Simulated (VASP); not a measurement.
# LaAl2BRu2 (P1) in VASP: single point with PBE

Aim: the single point of LaAl2BRu2 with PBE.

Program: VASP 6.6.1. These are calculated values, not measurements. Logs are shortened: lines on timing, memory, paths and dates and some standing lists are left out, and cuts for length are marked.

## (1) The cell of the first run

The typed cell holds 6 atoms: a = 4.253 Å, b = 4.236 Å, c = 5.660 Å, α = 89.99°, β = 90.27°, γ = 90.70°.

## (2) Single point, PBE

POSCAR reads:

```
LaAl2BRu2
1.0
    4.2525940000     -0.0257580000     -0.0100640000
   -0.0257580000      4.2356310000      0.0003010000
   -0.0135320000      0.0004050000      5.6603670000
La B Al Ru
1 1 2 2
Direct
    0.9970470000      0.0193420000      0.4906970000
    0.0244950000      0.0173500000      0.0013940000
    0.4827170000      0.4833560000      0.2482390000
    0.5094870000      0.4984690000      0.7486530000
    0.0017340000      0.5087940000      0.0126200000
    0.5169010000      0.0034460000      0.0026510000
```

INCAR.step1 reads:

```
SYSTEM = LaAl2BRu2
PREC = Accurate
ENCUT = 420
EDIFF = 1E-6
ISMEAR = -1
SIGMA = 0.0191
LREAL = .False.
LASPH = .True.
NELM = 200
ALGO = Normal
ISIF = 2
LWAVE = .False.
LCHARG = .True.
LMAXMIX = 6
GGA = PE
NBANDS = 33
GGA_COMPAT = .False.
NEDOS = 2001
LORBIT = 11
```

KPOINTS.step1 reads:

```
Automatic mesh
0
Gamma
  4 4 3
  0 0 0.5
```

INCAR.step2 reads:

```
SYSTEM = LaAl2BRu2
PREC = Accurate
ENCUT = 420
EDIFF = 1E-6
ISMEAR = -5
SIGMA = 0.0191
LREAL = .False.
LASPH = .True.
NELM = 200
ALGO = Normal
ISIF = 2
LWAVE = .False.
LCHARG = .False.
LMAXMIX = 6
GGA = PE
LORBIT = 11
NEDOS = 2001
ICHARG = 11
GGA_COMPAT = .False.
```

KPOINTS.step2 reads:

```
regular mesh
0
Gamma
  6 6 5
  0 0 0
```

Potentials or basis: VASP PAW PBE potentials, release 64 (La, B, Al, Ru_pv).

The run is started by

```
cat potpaw_PBE.64/La/POTCAR potpaw_PBE.64/B/POTCAR potpaw_PBE.64/Al/POTCAR potpaw_PBE.64/Ru_pv/POTCAR > POTCAR
cp INCAR.step1 INCAR
cp KPOINTS.step1 KPOINTS
mpirun -np 1 vasp_std > vasp.out
cp INCAR.step2 INCAR
cp KPOINTS.step2 KPOINTS
mpirun -np 1 vasp_std > vasp.out
```

OUTCAR:

```text
SYSTEM = LaAl2BRu2
   PREC = Accurate
   ENCUT = 420
   EDIFF = 1E-6
   ISMEAR = -5
   LREAL = .False.
   LASPH = .True.
   NELM = 200
   ISIF = 2
   GGA = PE
   LORBIT = 11
   ICHARG = 11

 ion  position               nearest neighbor table
   1  0.997  0.019  0.491-   2 2.77   2 2.89   3 3.15   3 3.26   4 3.27   4 3.30   4 3.35   3 3.38
                             5 3.41   3 3.42   6 3.43   4 3.44   5 3.46
   2  0.024  0.017  0.001-   5 2.09   6 2.10   5 2.16   6 2.16   1 2.77   1 2.89
   3  0.483  0.483  0.248-   5 2.44   6 2.47   5 2.59   6 2.61   4 2.83   4 2.83   1 3.15   1 3.26
                             1 3.38   1 3.42
   4  0.509  0.498  0.749-   6 2.54   5 2.57   6 2.58   5 2.63   3 2.83   3 2.83   1 3.27   1 3.30
                             1 3.35   1 3.44
   5  0.002  0.509  0.013-   2 2.09   2 2.16   3 2.44   4 2.57   3 2.59   4 2.63   6 2.95   6 2.96
                             6 3.01   6 3.08   1 3.41   1 3.46
   6  0.517  0.003  0.003-   2 2.10   2 2.16   3 2.47   4 2.54   4 2.58   3 2.61   5 2.95   5 2.96
                             5 3.01   5 3.08   1 3.43

  LATTYP: Found a triclinic cell.
 ALAT       =     6.0385295792
 B/A-ratio  =     0.7014471446
 C/A-ratio  =     0.9373777367
 COS(alpha) =     0.0001571488
 COS(beta)  =     0.0034607628
 COS(gamma) =     0.7099954039

  Lattice vectors:

 A1 = (   4.2783520000,  -4.2613890000,  -0.0103650000)
 A2 = (   0.0257580000,  -4.2356310000,  -0.0003010000)
 A3 = (   0.0135320000,  -0.0004050000,  -5.6603670000)

Analysis of symmetry for initial positions (statically):
=====================================================================
 Subroutine PRICEL returns:
 Original cell was already a primitive cell.

 Routine SETGRP: Setting up the symmetry group for a
 triclinic supercell.

 Subroutine GETGRP returns: Found  1 space group operations
 (whereof  1 operations were pure point group operations)
 out of a pool of  2 trial point group operations.

The static configuration has the point symmetry C_1 .

Analysis of symmetry for dynamics (positions and initial velocities):
=====================================================================
 Subroutine PRICEL returns:
 Original cell was already a primitive cell.

 Routine SETGRP: Setting up the symmetry group for a
 triclinic supercell.

 Subroutine GETGRP returns: Found  1 space group operations
 (whereof  1 operations were pure point group operations)
 out of a pool of  2 trial point group operations.

The dynamic configuration has the point symmetry C_1 .

 Subroutine INISYM returns: Found  1 space group operations
 (whereof  1 operations are pure point group operations),
 and found     1 'primitive' translations

----------------------------------------------------------------------------------------

                                     Primitive cell

  volume of cell :     101.9526

  direct lattice vectors                    reciprocal lattice vectors
     4.252594000 -0.025758000 -0.010064000     0.235160585  0.001430034  0.000562086
    -0.025758000  4.235631000  0.000301000     0.001430034  0.236101029 -0.000013474
    -0.013532000  0.000405000  5.660367000     0.000418034 -0.000010013  0.176667990

  length of vectors
     4.252683916  4.235709331  5.660383190     0.235165605  0.236105360  0.176668485

  position of ions in fractional coordinates (direct lattice)
     0.997047000  0.019342000  0.490697000
     0.024495000  0.017350000  0.001394000
     0.482717000  0.483356000  0.248239000
     0.509487000  0.498469000  0.748653000
     0.001734000  0.508794000  0.012620000
     0.516901000  0.003446000  0.002651000

  ion indices of the primitive-cell ions
   primitive index   ion index
                 1           1
                 2           2
                 3           3
                 4           4
                 5           5
                 6           6

----------------------------------------------------------------------------------------

 KPOINTS: regular mesh

Automatic generation of k-mesh.
 Grid dimensions read from file:
 generate k-points for:    6    6    5

 Generating k-lattice:

  Cartesian coordinates                     Fractional coordinates (reciprocal lattice)
     0.039193431  0.000238339  0.000093681     0.166666667  0.000000000  0.000000000
     0.000238339  0.039350172 -0.000002246    -0.000000000  0.166666667  0.000000000
     0.000083607 -0.000002003  0.035333598     0.000000000  0.000000000  0.200000000

  Length of vectors
     0.039194267  0.039350893  0.035333697

  Shift w.r.t. Gamma in fractional coordinates (k-lattice)
     0.000000000  0.000000000  0.000000000

 TETIRR: Found    540 inequivalent tetrahedra from     1080

 Subroutine IBZKPT returns following result:
 ===========================================

 Found     92 irreducible k-points:

 Following reciprocal coordinates:
            Coordinates               Weight
  0.000000  0.000000  0.000000      1.000000
  0.166667 -0.000000  0.000000      2.000000
  0.333333 -0.000000  0.000000      2.000000
  0.500000 -0.000000 -0.000000      1.000000
  0.000000  0.166667 -0.000000      2.000000
  0.166667  0.166667  0.000000      2.000000
[... 16 lines left out ...]
  0.333333 -0.000000  0.200000      2.000000
  0.500000 -0.000000  0.200000      2.000000
 [... further k-points ...]
   k-points           NKPTS =     92   k-points in BZ     NKDIM =     92   number of bands    NBANDS=     28
   number of dos      NEDOS =   2001   number of ions     NIONS =      6
   total plane-waves  NPLWV =  31360
   dimension x,y,z NGX =    28 NGY =   28 NGZ =   40
   dimension x,y,z NGXF=    56 NGYF=   56 NGZF=   80
   ions per type =               1   1   2   2
   NGX,Y,Z   is equivalent  to a cutoff of  10.95, 10.99, 11.75 a.u.
   NGXF,Y,Z  is equivalent  to a cutoff of  21.89, 21.98, 23.50 a.u.
 SYSTEM =  LaAl2BRu2
   PREC   = accura    normal or accurate (medium, high low for compatibility)
   ISTART =      0    job   : 0-new  1-cont  2-samecut
   ICHARG =     11    charge: 1-file 2-atom 10-const
   ISPIN  =      1    spin polarized calculation?
   LNONCOLLINEAR =      F non collinear calculations
   LSORBIT =      F    spin-orbit coupling
   LASPH  =      T    aspherical Exc in radial PAW
   ENCUT  =  420.0 eV  30.87 Ry    5.56 a.u.   7.11  7.08  9.46*2*pi/ulx,y,z
   NELM   =    200;   NELMIN=  2; NELMDL=  0     # of ELM steps
   EDIFF  = 0.1E-05   stopping-criterion for ELM
   LREAL  =      F    real-space projection
[... 7 lines left out ...]
   TEBEG  =    0.0;   TEEND  =   0.0 temperature during run
   PSTRESS=    0.0 pullay stress
   NELECT =      48.0000    total number of electrons
   NUPDOWN=      -1.0000    fix difference up-down
   EMIN   =  10.00;   EMAX   =-10.00  energy-range for DOS
   EFERMI =   0.00;   METHOD = LEGACY
   ISMEAR =    -5;   SIGMA  =   0.02  broadening in eV -4-tet -1-fermi 0-gaus
   EFERMI_NEDOS =   21; number of points for ismear=-14 and -15
   IALGO  =     38    algorithm
   IMIX   =      4    mixing-type and parameters
     AMIX     =   0.40;   BMIX     =  1.00
     AMIX_MAG =   1.60;   BMIX_MAG =  1.00
  volume/ion in A,a.u.               =      16.99       114.67
  Fermi-wavevector in a.u.,A,eV,Ry     =   1.273569  2.406697 22.068354  1.621978
  Thomas-Fermi vector in A             =   2.406385
   LORBIT       =     11    0 simple, 1 ext, 2 COOP (PROOUT), +10 PAW based schemes
   GGA     = PE    functional components
   LHFCALC =     F    Hartree Fock is set to
   AEXX    =    0.0000 exact exchange contribution
   IVDW    =     0    specifies the selected vdW correction
   LEPSILON=     F    determine dielectric tensor
   LRPA    =     F    only Hartree local field effects (RPA)
 non-spin polarized calculation
 Fermi weights with tetrahedron method with Bloechl corrections
  energy-cutoff  :      420.00
  volume of cell :      101.95
 maximum number of plane-waves:      2014

 number of electron      47.9999999 magnetization

 Free energy of the ion-electron system (eV)
  ---------------------------------------------------
  ext. energy  EPLUGINS =         0.00000000
  ---------------------------------------------------
  free energy    TOTEN  =       -41.12868286 eV

  energy without entropy =      -41.12868286  energy(sigma->0) =      -41.12868286

 E-fermi :   8.8448     XC(G=0): -11.2240

 val. band max:        9.0662530172   @ k =  -0.3333   0.0000   0.2000
 cond. band min:       8.8232624140   @ k =  -0.3333   0.5000   0.2000
 fundamental gap:     -0.2429906033
 Fermi energy:         8.8447750561

 k-point     1 :       0.0000    0.0000    0.0000
  band No.  band energies     occupation
      1     -33.7848      2.00000
      2     -33.7745      2.00000
      3     -33.5478      2.00000
      4     -33.5174      2.00000
      5     -33.3353      2.00000
      6     -33.2938      2.00000
[... 20 lines left out ...]
     27      10.3377      0.00000
     28      10.6891      0.00000

 k-point     2 :       0.1667   -0.0000    0.0000
  band No.  band energies     occupation
      1     -33.7771      2.00000
      2     -33.7658      2.00000
      3     -33.5552      2.00000
      4     -33.5275      2.00000
      5     -33.3327      2.00000
      6     -33.2963      2.00000
[... 20 lines left out ...]
     27      10.3724      0.00000
     28      10.6172      0.00000

 k-point     3 :       0.3333   -0.0000    0.0000
  band No.  band energies     occupation
      1     -33.7597      2.00000
      2     -33.7464      2.00000
      3     -33.5709      2.00000
      4     -33.5514      2.00000
      5     -33.3261      2.00000
      6     -33.3026      2.00000
[... 20 lines left out ...]
     27      10.4112      0.00000
     28      10.7866      0.00000

 k-point     4 :       0.5000   -0.0000   -0.0000
  band No.  band energies     occupation
      1     -33.7494      2.00000
      2     -33.7350      2.00000
      3     -33.5777      2.00000
      4     -33.5673      2.00000
      5     -33.3206      2.00000
      6     -33.3080      2.00000
[... 20 lines left out ...]
     27      10.2260      0.00000
     28      10.9834      0.00000

 k-point     5 :       0.0000    0.1667   -0.0000
  band No.  band energies     occupation
      1     -33.7793      2.00000
      2     -33.7635      2.00000
      3     -33.5563      2.00000
      4     -33.5266      2.00000
      5     -33.3327      2.00000
      6     -33.2963      2.00000
[... 20 lines left out ...]
     27      10.3462      0.00000
     28      10.6381      0.00000

 k-point     6 :       0.1667    0.1667    0.0000
  band No.  band energies     occupation
      1     -33.7968      2.00000
      2     -33.7312      2.00000
      3     -33.5654      2.00000
      4     -33.5334      2.00000
      5     -33.3303      2.00000
      6     -33.2986      2.00000
[... 463 lines left out ...]
      5     -33.3353      2.00000
      6     -33.2938      2.00000
[... 20 lines left out ...]
     27      10.2012      0.00000
     28      10.7814      0.00000

 k-point    22 :       0.1667   -0.0000    0.2000
  band No.  band energies     occupation
      1     -33.7772      2.00000
      2     -33.7659      2.00000
      3     -33.5552      2.00000
      4     -33.5275      2.00000
      5     -33.3327      2.00000
      6     -33.2964      2.00000
[... 20 lines left out ...]
     27      10.3398      0.00000
     28      10.6161      0.00000

 k-point    23 :       0.3333   -0.0000    0.2000
  band No.  band energies     occupation
      1     -33.7598      2.00000
      2     -33.7463      2.00000
      3     -33.5709      2.00000
      4     -33.5514      2.00000
      5     -33.3260      2.00000
      6     -33.3027      2.00000
[... 20 lines left out ...]
     27      10.5182      0.00000
     28      10.8694      0.00000

 k-point    24 :       0.5000   -0.0000    0.2000
  band No.  band energies     occupation
      1     -33.7494      2.00000
      2     -33.7351      2.00000
      3     -33.5777      2.00000
      4     -33.5673      2.00000
      5     -33.3205      2.00000
      6     -33.3080      2.00000
[... 20 lines left out ...]
     27      10.5712      0.00000
     28      11.0143      0.00000

 [... further k-points ...]
[... 5 lines left out ...]
  --------------------------------------------------------------------------------------
  -------------------------------------------------------------------------------------
  Total        0.4495826      0.6731247      2.1711339      0.6808753      0.1100849      0.6497891
  in kB        7.0651578     10.5781061     34.1192145     10.6999062      1.7299768     10.2113894
  external PRESSURE =      17.2541595 kB  Pullay stress =       0.0000000 kB

 VOLUME and BASIS-vectors are now :
 -----------------------------------------------------------------------------
  energy-cutoff  :      420.00
  volume of cell :      101.95
      direct lattice vectors                 reciprocal lattice vectors
     4.252594000 -0.025758000 -0.010064000     0.235160585  0.001430034  0.000562086
    -0.025758000  4.235631000  0.000301000     0.001430034  0.236101029 -0.000013474
    -0.013532000  0.000405000  5.660367000     0.000418034 -0.000010013  0.176667990

 POSITION                                       TOTAL-FORCE (eV/Angst)
 -----------------------------------------------------------------------------------
      4.23290      0.05644      2.76750         0.059136     -0.463307      0.462995
      0.10370      0.07286      0.00765        -0.482595     -0.505823     -0.231573
      2.03699      2.03498      1.40041         0.685888      0.742465      0.635337
      2.14367      2.09851      4.23267        -0.307479      0.167104     -0.075560
     -0.00590      2.15502      0.07157         0.111840      0.424021     -0.667977
      2.19805      0.00128      0.00980        -0.066790     -0.364459     -0.123222
 -----------------------------------------------------------------------------------
    total drift:                               -0.000154      0.001148     -0.010709

  FREE ENERGIE OF THE ION-ELECTRON SYSTEM (eV)
  ---------------------------------------------------
  free  energy   TOTEN  =       -41.1286828594 eV

  energy  without entropy=      -41.1286828594  energy(sigma->0) =      -41.12868286

 total charge

# of ion       s       p       d       f       tot
--------------------------------------------------
    1        2.021   5.647   0.722   0.132   8.521
    2        0.759   1.043   0.000   0.000   1.802
    3        0.437   0.401   0.000   0.000   0.838
    4        0.433   0.380   0.000   0.000   0.813
    5        0.356   6.290   6.160   0.000  12.806
    6        0.354   6.288   6.156   0.000  12.799
--------------------------------------------------
tot          4.359  20.049  13.038   0.132  37.578
```

It took 2.9 min on 1 thread of Intel Xeon (Emerald Rapids), shared host; peak memory 0.34 GiB.

Results:

```
Valence electrons inside the program's atomic spheres : La 8.52; B 1.80; Al 0.84, 0.81; Ru 12.81, 12.80
```

Caveat: the k points lie up to 0.37 Å⁻¹ apart; spin-orbit coupling is left out, which moves the levels of the heavy elements.
